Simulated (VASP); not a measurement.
Entries from a set of simulations; values are calculated unless marked as measured.

3 units of PbZrO3 (001), ZrO2 faces on Al(100): relaxation and electronic structure. The cell holds 26 atoms: 8 Al, 4 Zr, 11 O and 3 Pb. Its edges and angles: a = 4.160 Å, b = 4.160 Å, c = 39.534 Å, α = 90.0°, β = 90.0°, γ = 90.0°. Vacuum lies along c. The calculation used PBEsol with D3(BJ); plane waves and PAW (Al, Zr_sv, O, Pb) (and 1 further level or step) in VASP 6.6.1, with field 0.1, largest residual force so far 0.073, PAW datasets (Al, Zr_sv, O, Pb), PAW release PBE 64, 8×8×1 k-mesh, ENCUT 400 eV, ISMEAR -1, SIGMA 0.1 eV in one of its runs. The work function of the clean slab is 3.67 eV and the polarisability per area of the slab or monolayer is 1.73 Å. The work function is 3.67 eV at the upper face and 4.44 eV at the lower. Spin-orbit coupling is left out, which matters for the heavy elements here. The cell in the plane was kept as given and was not relaxed here.

Measured cost of this study's runs, whether or not they are used above (VASP, PBEsol+D3(BJ), Zr4Al8Pb3O11, 26 atoms, k-mesh 8×8×1, cutoff 400 eV), all on 4 MPI ranks of AMD EPYC 7R43 (Zen 3), shared host:

| run | runs | wall time |
| --- | --- | --- |
| SCF and DOS | 1 | 6.4 min |
| SCF | 3 | 4.9 to 8.4 min each |

[Hosts, paths, dates, database ids (printed as entryN), source tags and the programs' standing remarks are cut or masked in the printed files.]

[Runs that stopped without an error message from VASP are left out.]

[In band tables of VASP the shares of atoms and orbitals are scaled to a sum of 1 inside the atoms' spheres.]
